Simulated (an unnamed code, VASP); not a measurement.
## SnSe: VASP beside the unnamed code

Aim: how closely do two programs agree when they are given the same cell, functional and k mesh? The cell is generated by rule, not measured, and may not be a known phase. The cell is taken from a series of runs on this material, whose earlier steps may have relaxed, scaled, displaced or heated it; both programs get it as it stands.

Program: the unnamed code. Level of theory: plane waves, with VASP 6.6.1 beside it; PBEsol. Results are calculated unless marked as measured.

## 1. Set-up

The structure is orthorhombic, space group Pmn2_1 (No. 31). Conventional cell: a = 4.709 Å, b = 4.709 Å, c = 6.659 Å, α = 90.00°, β = 90.00°, γ = 90.00°. Nearest to Sn lie 4 Se at 2.68 to 3.10 Å. Se has 4 Sn at 2.68 to 3.10 Å nearest. Farther neighbours and most contacts between anions are not listed.

As a file:

```cif
data_structure
_symmetry_space_group_name_H-M 'P 1'
_symmetry_Int_Tables_number 1
_cell_length_a 4.7088
_cell_length_b 4.7088
_cell_length_c 6.6593
_cell_angle_alpha 90.000
_cell_angle_beta 90.000
_cell_angle_gamma 90.000
_cell_volume 147.66
loop_
_atom_site_label
_atom_site_type_symbol
_atom_site_fract_x
_atom_site_fract_y
_atom_site_fract_z
_atom_site_occupancy
Sn1 Sn 0.48627 0.50000 0.50000 1
Sn2 Sn 0.01373 0.00000 0.00000 1
Se3 Se 0.93204 0.50000 0.75000 1
Se4 Se 0.56796 0.00000 0.25000 1
```

## 2. VASP: single point, PBEsol, pair 1

With cell and atoms fixed, the geometry can't cause a difference; cores, projectors, grids and the points listed under the comparison can.

Lines of VASP's logs that name or quote its potential files are left out.

The input, INCAR:

```
SYSTEM = SnSe
PREC = Accurate
ENCUT = 500
EDIFF = 1E-06
NELM = 120
ISMEAR = 1
SIGMA = 0.15
LREAL = .FALSE.
ALGO = Normal
GGA = PS
NBANDS = 26
LORBIT = 11
LWAVE = .FALSE.
LCHARG = .FALSE.
ISIF = 2
LASPH = .TRUE.
GGA_COMPAT = .FALSE.
KPAR = 2
```

The input, POSCAR:

```
SnSe
1.0
    0.0000000000     -3.3296317145     -3.3296317145
    0.0000000000      3.3296317145     -3.3296317145
    6.6592634289      0.0000000000      0.0000000000
Sn Se
2 2
Direct
    0.4862712479      0.5000000000      0.5000000000
    0.0137287521      0.0000000000      0.0000000000
    0.9320422829      0.5000000000      0.7500000000
    0.5679577171      0.0000000000      0.2500000000
```

The input, KPOINTS:

```
Automatic mesh
0
Gamma
8 8 6
0 0 0
```

Potentials, in the order of the species: Sn_d and Se (PBE family, release 64).

On the command line:

```bash
mpirun -np 2 vasp_std
```

Numbers of over 12 decimals in the logs are rounded to 6 here.

What it wrote:

```text
[banner, memory and clock lines left out]
running    2 mpi-ranks, on    1 nodes
 distrk:  each k-point on    1 cores,    2 groups
 distr:  one band on    1 cores,    1 groups

 POSCAR found type information on POSCAR SnSe
 POSCAR found :  2 types and       4 ions
|                                                                             |
|               ----> ADVICE to this user running VASP <----                  |
|                                                                             |
|     You enforced a specific xc type in the INCAR file but a different       |
|     [... a line on the potential file left out ...]
|     I HOPE YOU KNOW WHAT YOU ARE DOING!                                     |
|                                                                             |

 LDA part: xc-table for (Slater+PW92), standard interpolation
 POSCAR, INCAR and KPOINTS ok, starting setup
 FFT: planning ... GRIDC
 FFT: planning ... GRID_SOFT
 FFT: planning ... GRID
 WAVECAR not read
 entering main loop
       N       E                     dE             d eps       ncg     rms          rms(c)
DAV:   1     0.339559216801E+03    0.33956E+03   -0.18454E+04  5214   0.168E+03
DAV:   2     0.303569045169E+02   -0.30920E+03   -0.30333E+03  5368   0.421E+02
DAV:   3    -0.150093891919E+02   -0.45366E+02   -0.44371E+02  6536   0.155E+02
DAV:   4    -0.172144391876E+02   -0.22050E+01   -0.21957E+01  5908   0.354E+01
DAV:   5    -0.172808450635E+02   -0.66406E-01   -0.66364E-01  7356   0.651E+00    0.483E+00
DAV:   6    -0.166964484680E+02    0.58440E+00   -0.15329E+00  6808   0.624E+00    0.293E+00
DAV:   7    -0.166835956626E+02    0.12853E-01   -0.27402E-01  6200   0.207E+00    0.141E+00
DAV:   8    -0.166823616085E+02    0.12341E-02   -0.28115E-02  6002   0.123E+00    0.217E-01
DAV:   9    -0.166822554884E+02    0.10612E-03   -0.56038E-03  6092   0.471E-01    0.813E-02
DAV:  10    -0.166827372180E+02   -0.48173E-03   -0.84991E-04  5986   0.146E-01    0.435E-02
DAV:  11    -0.166828771219E+02   -0.13990E-03   -0.19880E-04  6038   0.695E-02    0.133E-02
DAV:  12    -0.166828860404E+02   -0.89185E-05   -0.19591E-05  6182   0.295E-02    0.587E-03
DAV:  13    -0.166828892366E+02   -0.31961E-05   -0.54930E-06  4602   0.137E-02    0.195E-03
DAV:  14    -0.166828894411E+02   -0.20460E-06   -0.48533E-07  3866   0.673E-03
   1 F= -.16682889E+02 E0= -.16684208E+02  d E =0.395659E-02
```

OUTCAR, selected parts (step 2):

```text
ion  position               nearest neighbor table
   1  0.486  0.500  0.500-   3 2.68   4 2.91   4 2.91   3 3.10
   2  0.014  0.000  0.000-   4 2.68   3 2.91   3 2.91   4 3.10
   3  0.932  0.500  0.750-   1 2.68   2 2.91   2 2.91   1 3.10
   4  0.568  0.000  0.250-   2 2.68   1 2.91   1 2.91   2 3.10

  LATTYP: Found a simple tetragonal cell.
 ALAT       =     4.7088103284
 C/A-ratio  =     1.4142135624

 Subroutine GETGRP returns: Found  4 space group operations
 (whereof  2 operations were pure point group operations)

The static configuration has the point symmetry C_1h.
 The point group associated with its full space group is C_2v.

 Found    100 irreducible k-points:

   k-points           NKPTS =    100   k-points in BZ     NKDIM =    100   number of bands    NBANDS=     26

   dimension x,y,z NGX =    36 NGY =   36 NGZ =   50
   dimension x,y,z NGXF=    72 NGYF=   72 NGZF=  100

   ENCUT  =  500.0 eV  36.75 Ry    6.06 a.u.   8.59  8.59 12.14*2*pi/ulx,y,z

   NELECT =      40.0000    total number of electrons

 k-points in reciprocal lattice and weights: Automatic mesh
   0.00000000  0.00000000  0.00000000       0.003
   0.12500000  0.00000000  0.00000000       0.005
   0.00000000  0.12500000  0.00000000       0.005
   0.25000000  0.00000000  0.00000000       0.005
   0.00000000  0.25000000  0.00000000       0.005
   0.37500000  0.00000000  0.00000000       0.005
   0.00000000  0.37500000  0.00000000       0.005
   0.50000000  0.00000000  0.00000000       0.003
   0.00000000  0.50000000  0.00000000       0.003
[...]
-0.37500000  0.50000000  0.50000000       0.005
   0.50000000  0.50000000  0.50000000       0.003

 average (electrostatic) potential at core
       1-104.0131       2-104.0131       3 -55.1157       4 -55.1157

 E-fermi :   2.8512

 k-point     1 :       0.0000    0.0000    0.0000
  band No.  band energies     occupation
    ...
     16      -0.5255      2.00000
     17       0.7164      2.00000
     18       0.8245      2.00000
     19       0.9120      2.00000
     20       2.2601      2.00000
     21       3.0266     -0.06990
     22       4.3700     -0.00000
     23       4.4422     -0.00000
     24       4.9218     -0.00000
     25       7.2085      0.00000
    ...

 k-point     2 :       0.1250    0.0000    0.0000
  band No.  band energies     occupation
    ...
     16      -0.4731      2.00000
     17       0.6689      2.00000
     18       0.7982      2.00000
     19       0.9017      2.00000
     20       2.4117      2.00027
     21       3.3643     -0.00001
     22       4.4895     -0.00000
     23       4.5726     -0.00000
     24       4.8251     -0.00000
     25       7.1578      0.00000
    ...

 k-point     3 :       0.0000    0.1250    0.0000
  band No.  band energies     occupation
    ...
     16      -0.5153      2.00000
     17       0.6995      2.00000
     18       0.7436      2.00000
     19       1.0030      2.00000
     20       2.3725      2.00006
     21       3.3370     -0.00005
     22       4.3745     -0.00000
     23       4.6034     -0.00000
     24       5.0182     -0.00000
     25       7.0792      0.00000
    ...

  Total        0.0259163     -0.1939417     -0.1939417      0.0000000      0.6830254      0.0000000
  in kB        0.2812131     -2.1044234     -2.1044234      0.0000000      7.4113762      0.0000000
  external PRESSURE =      -1.3092113 kB  Pullay stress =       0.0000000 kB

  energy-cutoff  :      500.00
  volume of cell :      147.66
      direct lattice vectors                 reciprocal lattice vectors
     0.000000000 -3.329631715 -3.329631715     0.000000000 -0.150166758 -0.150166758
     0.000000000  3.329631715 -3.329631715     0.000000000  0.150166758 -0.150166758
     6.659263429  0.000000000  0.000000000     0.150166758  0.000000000  0.000000000

 POSITION                                       TOTAL-FORCE (eV/Angst)
 -----------------------------------------------------------------------------------
      3.32963      0.04571     -3.28392        -0.243324      0.166561      0.166561
      0.00000     -0.04571     -0.04571        -0.243324     -0.166561     -0.166561
      4.99445     -1.43854     -4.76817         0.243324     -0.026965     -0.026965
      1.66482     -1.89109     -1.89109         0.243324      0.026965      0.026965
 -----------------------------------------------------------------------------------
    total drift:                               -0.000021     -0.000000     -0.000000

  FREE ENERGIE OF THE ION-ELECTRON SYSTEM (eV)
  ---------------------------------------------------
  free  energy   TOTEN  =       -16.6828894411 eV

  energy  without entropy=      -16.6868460350  energy(sigma->0) =      -16.68420831

 total charge
# of ion       s       p       d       tot
------------------------------------------
    1        1.386   0.713   9.977  12.076
    2        1.386   0.713   9.977  12.076
    3        1.486   2.294   0.019   3.799
    4        1.486   2.294   0.019   3.799
--------------------------------------------------
tot          5.744   6.015  19.992  31.751

[... 3 further parts left out ...]
```

Methfessel-Paxton smearing is not meant for a cell with a gap.

## 3. The unnamed code: single point, PBEsol, pair 1

The unnamed code runs on its default PAW (the set named soft_2) files.

The same cell, functional, mesh and smearing now go to the unnamed code, which takes its cutoff from its data sets.

The input, input.yaml:

```yaml
crystal:
  lattice:
    - [0.0, -3.3296317145, -3.3296317145]
    - [0.0, 3.3296317145, -3.3296317145]
    - [6.6592634289, 0.0, 0.0]
  atoms:
    - { symbol: Sn, position: [0.4862712479, 0.5, 0.5] }
    - { symbol: Sn, position: [0.0137287521, 0.0, 0.0] }
    - { symbol: Se, position: [-0.0679577171, 0.5, 0.75] }
    - { symbol: Se, position: [0.5679577171, 0.0, 0.25] }
kpoints:
  mp_grid: { grid: [8, 8, 6] }
hamiltonian:
  xc: pbesol
scf:
  occupations: { method: methfessel_paxton, width: 0.15 }
output:
  forces: true
  stress: true
  eigenvalues: true
  write_density: true
  write_potential: true
  elf: true
  volumetric_format: npy
```

On the command line:

```bash
dft run input.yaml --threads 4 --pin off --max-ram 7168MiB --backend cpu --events-out ev --progress --plain --runs-dir out
```

What it wrote:

```text
Engine: dft, aarch64-unknown-linux-gnu
Pseudopotentials: kind: paw
Pseudopotential: Sn, paw, valence charge 14, recommended cutoff 420 eV (normal), Sn.paw
Pseudopotential: Se, paw, valence charge 16, recommended cutoff 420 eV (normal), Se.paw
Functional definition: PBEsol
  exchange = pbesol_x
  correlation = pbesol_c
Crystal: 4 atoms, lattice volume = 147.655 Å³
Basis set: ecut = 420 eV, 2887 PW (Γ), exchange–correlation on 64×64×90 points (8 copies of the dense FFT grid, shifted against one another)
Bands: 36, of which v1, the nominal top of the filled ones, is band 30 counted from 1 (29 counted from 0)
Symmetry: 4 space group operations
Space group: Pmn21 (ITA 31), of the structure as read, at distance tolerance 5.3e-5 Å
k-points: 100 of 384 (time reversal used)
Non-local potential: Sn, projectors of the file, l = 0: 2, l = 1: 2, l = 2: 2, l = 3: 2
Non-local potential: Se, projectors of the file, l = 0: 2, l = 1: 2, l = 2: 3, l = 3: 1
PAW form: soft (Blöchl's): semilocal exchange-correlation on the pseudo side does not see the compensation charge
PAW frozen core: Sn, regenerated for the run's functional, and the local potential with it (the file was generated under x = pbe(κ = 0.804, μ = 0.219515), c = pbe(β = 0.066725))
PAW frozen core: Se, regenerated for the run's functional, and the local potential with it (the file was generated under x = pbe(κ = 0.804, μ = 0.219515), c = pbe(β = 0.066725))
PAW one-centre angular grid: Sn, 590 points (default); XC on 64 Gauss nodes
PAW one-centre angular grid: Se, 590 points (default); XC on 64 Gauss nodes
Initial density: superposition of atomic densities (neutral atoms: chi_scale 0, normalization atom), corrected by the library's trained network
Initial wavefunctions: pseudopotential atomic-orbital guess
Functional: x = pbesol(κ = 0.804, μ = 0.123457), c = pbesol(β = 0.046)
SCF iter   1: F=—  HF=-22748.440725 eV  |F-HF|=—  |Δ(HF+E_count)|=         —  Δρ=1.66e-3  dr2=3.25e-3  ethr=1.77e-3  ⟨swp⟩=6.3  Hψ=14248  notcnv=0
preconditioner: auto → Resta (q_TF=auto, 2.348 Å⁻¹)  ε∞=2.5  [insulator: Δε(μ)=0.114 eV  Ē_g=16.032 eV  σ=0.150 eV  W_gap=0.59  n_scr=36 (ndim 8)  ℏωp=19.3 eV  f_vac=0.182  D(μ)=0.26/eV (n_scr^D=0)  ε∞_Penn≈2.5]
SCF iter   2: F=—  HF=-22748.438132 eV  |F-HF|=—  |Δ(HF+E_count)|=   2.59e-3  S|Δr|=    0.00e0  Δρ=9.37e-4  dr2=1.05e-3  ethr=5.42e-6  ⟨swp⟩=2.1  Hψ=7388  notcnv=0
SCF iter   3: F=—  HF=-22748.438468 eV  |F-HF|=—  |Δ(HF+E_count)|=   3.37e-4  S|Δr|=    0.00e0  Δρ=3.50e-4  dr2=2.30e-4  ethr=1.74e-6  ⟨swp⟩=2.0  Hψ=5461  notcnv=0
SCF iter   4: F=—  HF=-22748.438387 eV  |F-HF|=—  |Δ(HF+E_count)|=   8.09e-5  S|Δr|=    0.00e0  Δρ=1.22e-4  dr2=2.99e-5  ethr=3.84e-7  ⟨swp⟩=2.0  Hψ=5453  notcnv=0
SCF iter   5: F=—  HF=-22748.438408 eV  |F-HF|=—  |Δ(HF+E_count)|=   2.07e-5  S|Δr|=    0.00e0  Δρ=7.64e-5  dr2=6.44e-6  ethr=4.99e-8  ⟨swp⟩=2.0  Hψ=5461  notcnv=0
SCF iter   6: F=—  HF=-22748.438407 eV  |F-HF|=—  |Δ(HF+E_count)|=   6.87e-7  S|Δr|=    0.00e0  Δρ=1.39e-5  dr2=4.75e-7  ethr=1.07e-8  ⟨swp⟩=2.0  Hψ=5461  notcnv=0
SCF iter   7: F=-22748.438408 eV  HF=-22748.438408 eV  |F-HF|=5.52e-8  |Δ(HF+E_count)|=   8.94e-7  S|Δr|=    0.00e0  Δρ=7.30e-6  dr2=8.11e-8  ethr=1.67e-10  ⟨swp⟩=13.2  Hψ=26796  notcnv=0
SCF 1 converged in 7 iterations: F = -22748.438408 eV  dr2 = 8.11e-8
  Residual-converged pass: ⟨swp⟩=1.0  Hψ=4001  notcnv=0  max |occ|·‖R‖ = 7.0e-9 eV (tolerance 1.0e-8 eV)  dr2=8.11e-8  dr2_onsite=2.90e-8  max |Δocc| = 5.7e-11
  greatest PAW one-centre occupation: 1.000 electrons in one spin orbital (limit 2), on the Se atom at site 2 (counted from 0), in its partial waves of l = 2
SCF converged after 7 iterations
Stability not checked: this state was not tested for a lower state beside it, because cold or Methfessel-Paxton smearing, or corrected tetrahedra, fill the levels in a way that the test cannot read (fill_not_monotonic; see scf.lower_state_search)
Free energy (F): -22748.438408 eV
Harris-Foulkes:  -22748.438408 eV  (|F-HF|=5.52e-8)
Internal energy: -22748.442376 eV  (E = F + TS)
E sigma→0 (E₀):  -22748.439400 eV
Entropy (-TS):   0.003968 eV (0.992 meV/atom)
Fermi energy:    5.423563 eV
Step filling:    the computed levels leave a gap of 0.1371 eV = 0.9 smearing widths at the electron count; against every level under it full and every level over it empty, smearing changes F+E_penalty+E_count by +0.988 meV and its σ→0 estimate by -3.58e-3 meV
--- Per-component energies (eV) ---
  E_band       = -1159.105080
  E_kinetic    = 606.431943
  E_local      = -8211.266463  (includes V_loc(G=0)·N_el)
  E_nonlocal   = -1247.753061
  E_hartree    = 4171.504819
  E_xc         = -965.081583
  E_vxc        = -388.840603  (∫ρ·V_xc dr)
  E_paw        = -11857.698042  (= ΣΔE_a)
  E_vpaw       = -260.671128  (= ΣTr[D̂ρ^β])
  E_aug_tail   = -0.001193  (compensation charges beyond the density's cutoff)
  E_ewald      = -5247.165376
  E_core_change = 2.586580  (= ΣΔE_core)
  E_smearing   = 0.003968  (= −TS)
  E_closure    = -0.000000  (closes the sum)
  Σ components = -22748.438408   (vs F -22748.438408, Δ=0.00e0)
--- Forces (eV/Å), atoms counted from 1 ---
  atom   1  Sn    -0.24171923     0.15702526     0.15702526
  atom   2  Sn    -0.24171923    -0.15702526    -0.15702526
  atom   3  Se     0.24173511    -0.02038433    -0.02038433
  atom   4  Se     0.24173511     0.02038433     0.02038433
  max |Σ_I F_I| component: 3.18e-5 eV/Å
--- Stress (GPa, compression-positive) ---
       -0.003401       0.000000       0.000000
       -0.000000      -0.235659       0.736853
        0.000000       0.736853      -0.235659
  P = ⅓ Tr σ = -0.1582 GPa (-1.582 kbar)
--- Band table (eV; the first three rows and the last of 100) ---
  k-point 0: bands = [... 26 lower, 3.2928, 3.4006, 3.4885, 4.8324, 5.6045, 6.9511, 7.0228, 7.5023, ... 2 higher]
  k-point 1: bands = [... 26 lower, 3.1931, 3.2657, 3.6914, 4.8157, 5.6534, 6.7584, 7.2346, 7.7030, ... 2 higher]
  k-point 2: bands = [... 26 lower, 2.9417, 2.9507, 4.1333, 4.7411, 5.8064, 6.3803, 7.7730, 8.1854, ... 2 higher]
  k-point 99: bands = [... 26 lower, 1.8873, 1.8873, 5.4674, 5.4674, 7.2538, 7.2538, 8.0069, 8.0069, ... 2 higher]
```

Wall time 13 s (4 threads of Arm Neoverse V2, shared host).

The run ends at a pressure of -0.16 GPa, with forces up to 0.33 eV/Å.

## 4. Comparison

Known differences besides the potentials themselves: the data sets hold 60 valence electrons in the unnamed code (on its default PAW (the set named soft_2) files) and 40 in VASP; the cutoff is 420 eV in the unnamed code and 500 eV in VASP; the unnamed code makes its cores anew for this functional, VASP keeps those of its PBE data sets. Total energies have different zeros and are not compared.

The two programs side by side:

```tsv
quantity	unnamed code	VASP	difference
pressure (GPa)	-0.16	-0.13	-0.03
```

Forces (eV/Å; atoms numbered as in POSCAR):

```tsv
atom	unnamed code x, y, z	VASP x, y, z
Sn1	-0.242, 0.157, 0.157	-0.243, 0.167, 0.167
Sn2	-0.242, -0.157, -0.157	-0.243, -0.167, -0.167
Se3	0.242, -0.020, -0.020	0.243, -0.027, -0.027
Se4	0.242, 0.020, 0.020	0.243, 0.027, 0.027
```

The forces differ by 6.8 meV/Å r.m.s., which is 3.9 % of the r.m.s. force of 0.171 eV/Å (both taken over all components). Our record labels this cell a metal in the unnamed code alone; each run is judged by its own test, so with a small gap or wide smearing the label says little about the levels.

## 5. Other set-ups

Further runs change the set-up of one program: the unnamed code's method, potentials or start, or VASP's data sets, cutoff or form of LDA. The table gives the unnamed code less VASP for each quantity, since a change that brings one quantity closer may part another.

```tsv
run	r.m.s. force difference (meV/Å)	pressure (GPa)
as above	6.8	-0.027
VASP with the data sets Sn_sv_GW and Se and a cutoff of 600 eV	2.7	0.24
```

## 6. The unnamed code: single point, PBEsol, pair 2

With cell and atoms fixed, the geometry can't cause a difference; cores, projectors, grids and the points listed under the comparison can.

The cell is taken from a series of runs on this material, whose earlier steps may have relaxed, scaled, displaced or heated it; both programs get it as it stands.

input.yaml, the sections that differ from step 3:

```yaml
crystal:
  lattice:
    - [0.0, -3.3296317145, -3.3296317145]
    - [0.0, 3.3296317145, -3.3296317145]
    - [6.6592634289, 0.0, 0.0]
  atoms:
    - { symbol: Sn, position: [0.4806939423, 0.5, 0.5] }
    - { symbol: Sn, position: [0.0193060577, 0.0, 0.0] }
    - { symbol: Se, position: [-0.0955655396, 0.5, 0.75] }
    - { symbol: Se, position: [0.5955655396, 0.0, 0.25] }
output:
  forces: true
  stress: true
  eigenvalues: true
# kpoints, hamiltonian, scf: as in step 3
```

What it wrote:

```text
[...]
Crystal: 4 atoms, lattice volume = 147.655 Å³
Basis set: ecut = 420 eV, 2887 PW (Γ), exchange–correlation on 64×64×90 points (8 copies of the dense FFT grid, shifted against one another)
Bands: 36, of which v1, the nominal top of the filled ones, is band 30 counted from 1 (29 counted from 0)
Symmetry: 4 space group operations
[...]
k-points: 100 of 384 (time reversal used)
[...]
k-point 0: bands = [... 26 lower, 3.2614, 3.4774, 3.6465, 4.6851, 5.6226, 6.7806, 6.9195, 7.7882, ... 2 higher]
  k-point 1: bands = [... 26 lower, 3.1833, 3.3305, 3.8012, 4.6462, 5.6845, 6.6298, 7.1435, 7.9878, ... 2 higher]
  k-point 2: bands = [... 26 lower, 2.9697, 2.9934, 4.1308, 4.5545, 5.8592, 6.3399, 7.7020, 8.4453, ... 2 higher]
  k-point 99: bands = [... 26 lower, 1.9481, 1.9481, 5.2139, 5.2139, 7.2085, 7.2085, 8.1544, 8.1544, ... 2 higher]
[key lines of the parts left out:]
SCF converged after 7 iterations
Free energy (F): -22748.415507 eV
Fermi energy:    5.277564 eV
P = ⅓ Tr σ = -0.1305 GPa (-1.305 kbar)
```

Elapsed: 8.6 s, on 4 threads of Arm Neoverse V2, shared host.

The run ends at a pressure of -0.13 GPa, with forces up to 0.64 eV/Å.

(Part 1 of 2 ends here.)

[Lines on the potential files, build, host, timing and source positions are cut from VASP's logs without a mark.]

[Logs are printed without paths, hosts, clocks, repeated set-up lines and the standing remarks that a program may print on its own settings, such as how far it seeks lower states.]

[Hosts, paths, dates, database ids (printed as entryN), source tags and the programs' standing remarks are cut or masked in the printed files.]

[VASP runs that did not converge can be left out without a line of their own.]
